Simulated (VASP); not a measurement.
VASP runs on PbSe (rock salt) share one base input (PBE GGA, plane waves, VASP's PBE PAW potentials (set 64)) and change the settings named in each case.

### KPOINTS
```
Automatic
0
Gamma
6 6 6
0 0 0
```

### POSCAR
```
PbSe
1
    0.0000000000     3.0600000000     3.0600000000
    3.0600000000     0.0000000000     3.0600000000
    3.0600000000     3.0600000000     0.0000000000
Pb Se
1 1
Direct
  0.0000000000   0.0000000000   0.0000000000
  0.5000000000   0.5000000000   0.5000000000
```

**INCAR**
```
ALGO  =  Normal
EDIFF  =  1E-7
ENCUT  =  550
GGA  =  PE
ISIF  =  2
ISMEAR  =  0
LASPH  =  .TRUE.
LCHARG  =  .FALSE.
LMAXMIX  =  4
LREAL  =  .FALSE.
LWAVE  =  .FALSE.
NELM  =  100
PREC  =  Accurate
SIGMA  =  0.05
SYSTEM  =  PbSe
```

POTCAR, in this order: Pb_d Se (PBE.64 set). Program: vasp_std.

```json
[
 {"change": "base run", "electronic steps": "13"},
 {"change": "LOPTICS = .TRUE., NBANDS = 11, NEDOS = 601", "electronic steps": "14"},
 {"change": "LOPTICS = .TRUE., NBANDS = 12, NEDOS = 601", "electronic steps": "13"},
 {"change": "LOPTICS = .TRUE., NBANDS = 14, NEDOS = 601", "electronic steps": "13"},
 {"change": "LOPTICS = .TRUE., NBANDS = 18, NEDOS = 601", "electronic steps": "13"},
 {"change": "LOPTICS = .TRUE., NBANDS = 26, NEDOS = 601", "electronic steps": "13"},
 {"change": "LOPTICS = .TRUE., NBANDS = 42, NEDOS = 601", "electronic steps": "13"},
 {"change": "LOPTICS = .TRUE., NBANDS = 74, NEDOS = 601", "electronic steps": "13"},
 {"change": "LOPTICS = .TRUE., NBANDS = 138, NEDOS = 601", "electronic steps": "13"}
]
```

The compound is PbSe in the rock salt structure. The cell was not relaxed at this level.
